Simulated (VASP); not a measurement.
All values below come from PBE GGA, VASP's PBE PAW potentials (set 64) (plane waves; VASP).

The input files of a VASP run:

KPOINTS:
```
Automatic mesh
0
Gamma
9 6 1
0 0 0
```

**INCAR**
```
! general
SYSTEM  =  Li(211) slab
PREC    =  Normal
ENCUT   =  450   ! plane-wave cut-off (eV)
LREAL   =  .False.   ! projection in real space or not
LASPH   =  .True.

! electronic loop
EDIFF   =  1E-5
NELM    =  100   ! most electronic steps
NELMIN  =  4
ALGO    =  Normal   ! blocked Davidson

! smearing
ISMEAR  =  1   ! Methfessel-Paxton
SIGMA   =  0.1   ! width (eV)

! functional
GGA     =  PE   ! PBE

! ions
IBRION  =  2   ! conjugate gradients
NSW     =  50
ISIF    =  2   ! forces and stress, cell fixed
EDIFFG  =  -0.03

! output
LWAVE   =  .True.
LCHARG  =  .False.

! other
LDIPOL  =  .True.
IDIPOL  =  3
DIPOL   =  0.5 0.5 0.5
```

File POSCAR:
```
Li(211) slab
1.0
  2.9696902048   0.0000000000   0.0000000000
  0.0000000000   4.8494829235   0.0000000000
  0.0000000000   0.0000000000  28.7375148268
Li
10
direct
  0.5000000000   0.7500000000   0.2807860000
  0.8333330000   0.2500000000   0.3295000000
  0.1666670000   0.7500000000   0.3782140000
  0.5000000000   0.2500000000   0.4269290000
  0.8333330000   0.7500000000   0.4756430000
  0.1666670000   0.2500000000   0.5243570000
  0.5000000000   0.7500000000   0.5730710000
  0.8333330000   0.2500000000   0.6217860000
  0.1666670000   0.7500000000   0.6705000000
  0.5000000000   0.2500000000   0.7192140000
```

POTCAR, in this order: Li_sv (PBE.64 set). Program: vasp_std.

Output

**OUTCAR**
```
 ion  position               nearest neighbor table
   1  0.500  0.750  0.281-
   2  0.833  0.250  0.330-
   3  0.167  0.750  0.378-
   4  0.500  0.250  0.427-
   5  0.833  0.750  0.476-
   6  0.167  0.250  0.524-
   7  0.500  0.750  0.573-
   8  0.833  0.250  0.622-
   9  0.167  0.750  0.670-
  10  0.500  0.250  0.719-
  LATTYP: Found a simple orthorhombic cell.
 ALAT       =     2.9696902048
 B/A-ratio  =     1.6329928676
 C/A-ratio  =     9.6769403018
 Subroutine PRICEL returns:
 Original cell was already a primitive cell.
 Subroutine GETGRP returns: Found  4 space group operations
The static configuration has the point symmetry S_2 .
 The point group associated with its full space group is C_2h.
The dynamic configuration has the point symmetry S_2 .
 Subroutine INISYM returns: Found  4 space group operations
 Subroutine IBZKPT returns following result:
 Found     20 irreducible k-points:

 Following reciprocal coordinates:
            Coordinates               Weight
  0.000000  0.000000  0.000000      1.000000
  0.111111  0.000000  0.000000      2.000000
  0.222222  0.000000  0.000000      2.000000
  0.333333  0.000000  0.000000      2.000000
  0.444444  0.000000  0.000000      2.000000
  0.000000  0.166667  0.000000      2.000000
  0.111111  0.166667  0.000000      4.000000
  0.222222  0.166667  0.000000      4.000000
  0.333333  0.166667  0.000000      4.000000
  0.444444  0.166667  0.000000      4.000000
  0.000000  0.333333  0.000000      2.000000
  0.111111  0.333333  0.000000      4.000000
  0.222222  0.333333  0.000000      4.000000
...
```

**OSZICAR**
```
       N       E                     dE             d eps       ncg     rms          rms(c)
DAV:   1     0.127394201191E+03    0.12739E+03   -0.14717E+04  1056   0.114E+03
DAV:   2     0.229143098504E+02   -0.10448E+03   -0.99147E+02   963   0.272E+02
DAV:   3    -0.676468006763E+01   -0.29679E+02   -0.29238E+02  1624   0.815E+01
DAV:   4    -0.174194633149E+02   -0.10655E+02   -0.10600E+02  1624   0.754E+01
DAV:   5    -0.196138394115E+02   -0.21944E+01   -0.21936E+01  1529   0.297E+01    0.265E+00
DAV:   6    -0.188397299365E+02    0.77411E+00   -0.12058E+01  1200   0.160E+01    0.224E+00
DAV:   7    -0.182447964807E+02    0.59493E+00   -0.46937E+00  1227   0.719E+00    0.772E-01
DAV:   8    -0.181154496739E+02    0.12935E+00   -0.54912E-01  1234   0.226E+00    0.557E-01
DAV:   9    -0.180855736157E+02    0.29876E-01   -0.12198E-01  1226   0.102E+00    0.268E-01
DAV:  10    -0.180628892645E+02    0.22684E-01   -0.69541E-02  1109   0.648E-01    0.149E-01
DAV:  11    -0.180652333307E+02   -0.23441E-02   -0.61886E-03  1191   0.302E-01    0.664E-02
DAV:  12    -0.180649763723E+02    0.25696E-03   -0.22007E-03  1421   0.161E-01    0.447E-02
DAV:  13    -0.180660819382E+02   -0.11056E-02   -0.55712E-04   999   0.935E-02    0.298E-02
DAV:  14    -0.180671576258E+02   -0.10757E-02   -0.36469E-04  1009   0.873E-02    0.137E-02
DAV:  15    -0.180674912603E+02   -0.33363E-03   -0.21323E-04   910   0.437E-02    0.626E-03
DAV:  16    -0.180675810556E+02   -0.89795E-04   -0.36389E-05   854   0.228E-02    0.473E-03
DAV:  17    -0.180676471452E+02   -0.66090E-04   -0.12765E-05   746   0.144E-02    0.263E-03
DAV:  18    -0.180676712651E+02   -0.24120E-04   -0.45642E-06   711   0.915E-03    0.184E-03
DAV:  19    -0.180677250542E+02   -0.53789E-04   -0.66171E-06   713   0.110E-02    0.117E-03
DAV:  20    -0.180677303093E+02   -0.52551E-05   -0.11337E-06   620   0.539E-03
   1 F= -.18067730E+02 E0= -.18065883E+02  d E =-.180677E+02
       N       E                     dE             d eps       ncg     rms          rms(c)
DAV:   1    -0.180689571295E+02   -0.12321E-02   -0.40417E-01   840   0.554E+00    0.324E-02
DAV:   2    -0.180695266426E+02   -0.56951E-03   -0.58711E-03   958   0.609E-01    0.107E-02
DAV:   3    -0.180695625081E+02   -0.35865E-04   -0.57075E-04  1415   0.128E-01    0.980E-03
DAV:   4    -0.180695554069E+02    0.71012E-05   -0.63882E-05   884   0.350E-02
   2 F= -.18069555E+02 E0= -.18067766E+02  d E =-.182510E-02
       N       E                     dE             d eps       ncg     rms          rms(c)
DAV:   1    -0.180688697390E+02    0.69277E-03   -0.36327E+00   840   0.166E+01    0.983E-02
DAV:   2    -0.180740535183E+02   -0.51838E-02   -0.53659E-02   936   0.181E+00    0.303E-02
DAV:   3    -0.180744427356E+02   -0.38922E-03   -0.53064E-03  1476   0.392E-01    0.320E-02
DAV:   4    -0.180743824532E+02    0.60282E-04   -0.57718E-04  1229   0.103E-01    0.208E-02
DAV:   5    -0.180743799360E+02    0.25172E-05   -0.48654E-05  1092   0.356E-02
   3 F= -.18074380E+02 E0= -.18072757E+02  d E =-.664963E-02
       N       E                     dE             d eps       ncg     rms          rms(c)
DAV:   1    -0.180570370099E+02    0.17345E-01   -0.14485E+01   840   0.326E+01    0.217E-01
DAV:   2    -0.180791584188E+02   -0.22121E-01   -0.22886E-01   955   0.367E+00    0.593E-02
DAV:   3    -0.180812869582E+02   -0.21285E-02   -0.25708E-02  1516   0.881E-01    0.776E-02
DAV:   4    -0.180810136935E+02    0.27326E-03   -0.20766E-03  1240   0.173E-01    0.580E-02
DAV:   5    -0.180809910787E+02    0.22615E-04   -0.14966E-04  1199   0.606E-02    0.416E-02
DAV:   6    -0.180809672465E+02    0.23832E-04   -0.12430E-04  1212   0.917E-02    0.820E-03
DAV:   7    -0.180809739135E+02   -0.66670E-05   -0.64800E-05  1139   0.495E-02
   4 F= -.18080974E+02 E0= -.18079684E+02  d E =-.132436E-01
       N       E                     dE             d eps       ncg     rms          rms(c)
DAV:   1    -0.179681148161E+02    0.11285E+00   -0.57155E+01   840   0.664E+01    0.514E-01
DAV:   2    -0.180702749180E+02   -0.10216E+00   -0.10714E+00  1022   0.787E+00    0.123E-01
DAV:   3    -0.180815253513E+02   -0.11250E-01   -0.12438E-01  1438   0.216E+00    0.188E-01
DAV:   4    -0.180807560791E+02    0.76927E-03   -0.74657E-03  1203   0.429E-01    0.163E-01
DAV:   5    -0.180805787478E+02    0.17733E-03   -0.50511E-04  1351   0.115E-01    0.140E-01
DAV:   6    -0.180802390931E+02    0.33965E-03   -0.77311E-04  1172   0.243E-01    0.239E-02
DAV:   7    -0.180802962333E+02   -0.57140E-04   -0.68623E-04  1321   0.131E-01    0.482E-02
DAV:   8    -0.180802846948E+02    0.11539E-04   -0.62236E-05  1039   0.494E-02    0.347E-02
DAV:   9    -0.180802900711E+02   -0.53763E-05   -0.68291E-06   575   0.276E-02
   5 F= -.18080290E+02 E0= -.18079696E+02  d E =-.125598E-01
       N       E                     dE             d eps       ncg     rms          rms(c)
DAV:   1    -0.180579228712E+02    0.22362E-01   -0.17362E+01   840   0.356E+01    0.204E-01
DAV:   2    -0.180812309658E+02   -0.23308E-01   -0.24161E-01   868   0.374E+00    0.709E-02
DAV:   3    -0.180832594281E+02   -0.20285E-02   -0.29863E-02  1466   0.931E-01    0.750E-02
DAV:   4    -0.180830342469E+02    0.22518E-03   -0.27138E-03  1274   0.205E-01    0.496E-02
DAV:   5    -0.180829965066E+02    0.37740E-04   -0.20762E-04  1168   0.715E-02    0.235E-02
DAV:   6    -0.180829925365E+02    0.39701E-05   -0.84722E-05  1353   0.541E-02
   6 F= -.18082993E+02 E0= -.18082026E+02  d E =-.152622E-01
       N       E                     dE             d eps       ncg     rms          rms(c)
DAV:   1    -0.180813172277E+02    0.16793E-02   -0.22725E+00   840   0.130E+01    0.720E-02
DAV:   2    -0.180847527708E+02   -0.34355E-02   -0.34716E-02   960   0.141E+00    0.174E-02
DAV:   3    -0.180849957080E+02   -0.24294E-03   -0.25175E-03  1454   0.274E-01    0.167E-02
DAV:   4    -0.180849967757E+02   -0.10677E-05   -0.11423E-04  1048   0.550E-02    0.124E-02
DAV:   5    -0.180849967715E+02    0.41255E-08   -0.13484E-05   637   0.208E-02
   7 F= -.18084997E+02 E0= -.18083998E+02  d E =-.200424E-02
       N       E                     dE             d eps       ncg     rms          rms(c)
DAV:   1    -0.180510150653E+02    0.33982E-01   -0.20308E+01   840   0.387E+01    0.266E-01
DAV:   2    -0.180855992404E+02   -0.34584E-01   -0.35391E-01   968   0.435E+00    0.505E-02
DAV:   3    -0.180888506932E+02   -0.32515E-02   -0.32379E-02  1539   0.102E+00    0.816E-02
DAV:   4    -0.180888660639E+02   -0.15371E-04   -0.69788E-04  1318   0.152E-01    0.676E-02
DAV:   5    -0.180888449693E+02    0.21095E-04   -0.88710E-05  1003   0.434E-02    0.561E-02
DAV:   6    -0.180888371218E+02    0.78475E-05   -0.31759E-04  1444   0.109E-01    0.317E-02
DAV:   7    -0.180888296733E+02    0.74485E-05   -0.39073E-05  1032   0.488E-02
   8 F= -.18088830E+02 E0= -.18087756E+02  d E =-.583714E-02
```

### OUTCAR
```
------------------------ aborting loop because EDIFF is reached ----------------------------------------
  FORCE on cell =-STRESS in cart. coord.  units (eV):
  Direction    XX          YY          ZZ          XY          YZ          ZX
  --------------------------------------------------------------------------------------
  Total       -0.9882531     -2.2362286     -1.7522086      0.0000000      0.0000000      0.0044213
  in kB       -3.8258063     -8.6570714     -6.7832933      0.0000000      0.0000000      0.0171163
  external PRESSURE =      -6.4220570 kB  Pullay stress =       0.0000000 kB
  volume of cell :      413.86
      direct lattice vectors                 reciprocal lattice vectors
     2.969690205  0.000000000  0.000000000     0.336735461  0.000000000  0.000000000
     0.000000000  4.849482924  0.000000000     0.000000000  0.206207552  0.000000000
     0.000000000  0.000000000 28.737514827     0.000000000  0.000000000  0.034797720
 POSITION                                       TOTAL-FORCE (eV/Angst)
 -----------------------------------------------------------------------------------
      1.41355      3.63711      8.11188        -0.016372     -0.000000     -0.009485
      2.55861      1.21237      9.47800         0.022495     -0.000000     -0.007450
      0.49135      3.63711     10.79368         0.000882     -0.000000      0.024380
      1.48120      1.21237     12.28082        -0.007380      0.000000     -0.000131
      2.48598      3.63711     13.63581         0.009524     -0.000000     -0.000050
      0.48371      1.21237     15.10171        -0.009524     -0.000000      0.000050
      1.48849      3.63711     16.45670         0.007380     -0.000000      0.000131
      2.47834      1.21237     17.94384        -0.000882     -0.000000     -0.024380
      0.41108      3.63711     19.25951        -0.022495     -0.000000      0.007450
      1.55614      1.21237     20.62563         0.016372     -0.000000      0.009485
 -----------------------------------------------------------------------------------
    total drift:                                0.000000      0.000000     -0.000000
  FREE ENERGIE OF THE ION-ELECTRON SYSTEM (eV)
  ---------------------------------------------------
  free  energy   TOTEN  =       -18.0888296733 eV

  energy  without entropy=      -18.0856089336  energy(sigma->0) =      -18.08775609

 reached required accuracy - stopping structural energy minimisation
```
(Selected blocks of OUTCAR.)

**CONTCAR**
```
Li(211) slab
   1.00000000000000
     2.9696902048000000    0.0000000000000000    0.0000000000000000
     0.0000000000000000    4.8494829235000001    0.0000000000000000
     0.0000000000000000    0.0000000000000000   28.7375148267999982
  Li
    10
Direct
     0.4759909327450975    0.7500000000000000    0.2822750731544770
     0.8615763511952070    0.2500000000000000    0.3298128627112470
     0.1654538031678699    0.7500000000000000    0.3755952920158307
     0.4987733477824754    0.2500000000000000    0.4273444392778012
     0.8371164106187517    0.7500000000000000    0.4744950618304610
     0.1628835893812482    0.2500000000000000    0.5255049381695389
     0.5012266522175246    0.7500000000000000    0.5726555607221987
     0.8345461968321300    0.2500000000000000    0.6244047079841694
     0.1384236488047930    0.7500000000000000    0.6701871372887528
     0.5240090672549024    0.2500000000000000    0.7177249268455230
```

At this cut-off the stress carries a Pulay error, which pulls relaxed volumes low.

The cell is a thin slab with vacuum, built from Li (bcc): (211) face.
